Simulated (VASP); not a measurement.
Output of a VASP run:

### OSZICAR
```
       N       E                     dE             d eps       ncg     rms          rms(c)
DAV:   1     0.889930789405E+02    0.88993E+02   -0.85382E+03   915   0.146E+03
DAV:   2    -0.436672304557E+00   -0.89430E+02   -0.87923E+02   940   0.322E+02
DAV:   3    -0.752453060120E+01   -0.70879E+01   -0.70466E+01  1178   0.858E+01
DAV:   4    -0.770599654787E+01   -0.18147E+00   -0.18141E+00  1103   0.148E+01
DAV:   5    -0.771202052863E+01   -0.60240E-02   -0.60239E-02  1281   0.247E+00    0.326E+00
DAV:   6    -0.748124866828E+01    0.23077E+00   -0.25751E-01  1100   0.223E+00    0.185E+00
DAV:   7    -0.741811859929E+01    0.63130E-01   -0.21885E-01  1070   0.317E+00    0.467E-01
DAV:   8    -0.741938579039E+01   -0.12672E-02   -0.14163E-02  1085   0.163E+00    0.165E-01
DAV:   9    -0.741963504064E+01   -0.24925E-03   -0.95425E-04  1105   0.450E-01    0.288E-02
DAV:  10    -0.741961742914E+01    0.17611E-04   -0.73919E-05  1049   0.658E-02    0.110E-02
DAV:  11    -0.741962382610E+01   -0.63970E-05   -0.20788E-05  1003   0.360E-02    0.463E-03
DAV:  12    -0.741962490326E+01   -0.10772E-05   -0.74270E-07  1248   0.131E-02    0.171E-03
DAV:  13    -0.741962534207E+01   -0.43881E-06   -0.20223E-07   965   0.445E-03    0.254E-04
DAV:  14    -0.741962531405E+01    0.28022E-07   -0.42555E-09   575   0.663E-04
   1 F= -.80997975E+01 E0= -.80997975E+01  d E =0.000000E+00
```

**OUTCAR**
```
------------------------ aborting loop because EDIFF is reached ----------------------------------------
  Edisp (eV):   -0.68017
  FORCE on cell =-STRESS in cart. coord.  units (eV):
  Direction    XX          YY          ZZ          XY          YZ          ZX
  --------------------------------------------------------------------------------------
  Total      -0.03441    -0.03441    -0.03441     0.00000     0.00000    -0.00000
  in kB      -0.72236    -0.72236    -0.72236     0.00000     0.00000    -0.00000
  external pressure =       -0.72 kB  Pullay stress =        0.00 kB
  volume of cell :       76.32
      direct lattice vectors                 reciprocal lattice vectors
     0.000000000  3.366683103  3.366683103    -0.148514126  0.148514126  0.148514126
     3.366683103  0.000000000  3.366683103     0.148514126 -0.148514126  0.148514126
     3.366683103  3.366683103  0.000000000     0.148514126  0.148514126 -0.148514126
  FREE ENERGIE OF THE ION-ELECTRON SYSTEM (eV)
  ---------------------------------------------------
  free  energy   TOTEN  =        -8.0997975171 eV

  energy  without entropy=       -8.0997975171  energy(sigma->0) =       -8.09979752

 total charge

# of ion       s       p       d       tot
------------------------------------------
    1        0.183   0.129   0.019   0.330
    2        0.183   0.129   0.019   0.330
    3        1.130   1.446   9.922  12.499
--------------------------------------------------
tot          1.495   1.704   9.960  13.159

 Electric field gradients after diagonalization (V/A^2)
 (convention: |V_zz| > |V_xx| > |V_yy|)
----------------------------------------------------------------------
 ion       V_xx      V_yy      V_zz     asymmetry (V_yy - V_xx)/ V_zz
----------------------------------------------------------------------
   1      -0.000    -0.000     0.000       0.000
   2      -0.000    -0.000     0.000       0.000
   3      -0.002    -0.002     0.004       0.000
```
(Selected blocks of OUTCAR.)

**POSCAR**
```
Mg2Sn
1
   -0.0000000000     3.3666831028     3.3666831028
    3.3666831028     0.0000000000     3.3666831028
    3.3666831028     3.3666831028     0.0000000000
Mg Sn
2 1
Direct
  0.2500000000   0.2500000000   0.2500000000
  0.7500000000   0.7500000000   0.7500000000
  1.0000000000   0.0000000000   1.0000000000
```

### Question
Write an INCAR and KPOINTS that could have produced this output.

### Answer
This is not unique; one that fits is the input of the run itself, PBE GGA with D4 dispersion, plane waves, VASP's PBE PAW potentials (set 64).

### INCAR
```
ALGO  =  Normal
EDIFF  =  1E-7
ENCUT  =  520
GGA  =  PE
ISIF  =  2
ISMEAR  =  -5
IVDW  =  13
LASPH  =  T
LCHARG  =  T
LEFG  =  T
LMAXMIX  =  4
LORBIT  =  11
LREAL  =  F
LWAVE  =  F
NEDOS  =  601
NELM  =  100
PREC  =  Accurate
SYSTEM  =  Mg2Sn
```

### KPOINTS
```
kpoints
0
G
 9 9 9
```

POTCAR, in this order: Mg Sn_d (PBE.64 set). Program: vasp_std.

For a metal the tetrahedron method with Blöchl corrections gives inexact stress and forces.

The compound is Mg2Sn in the antifluorite structure. It was relaxed first.
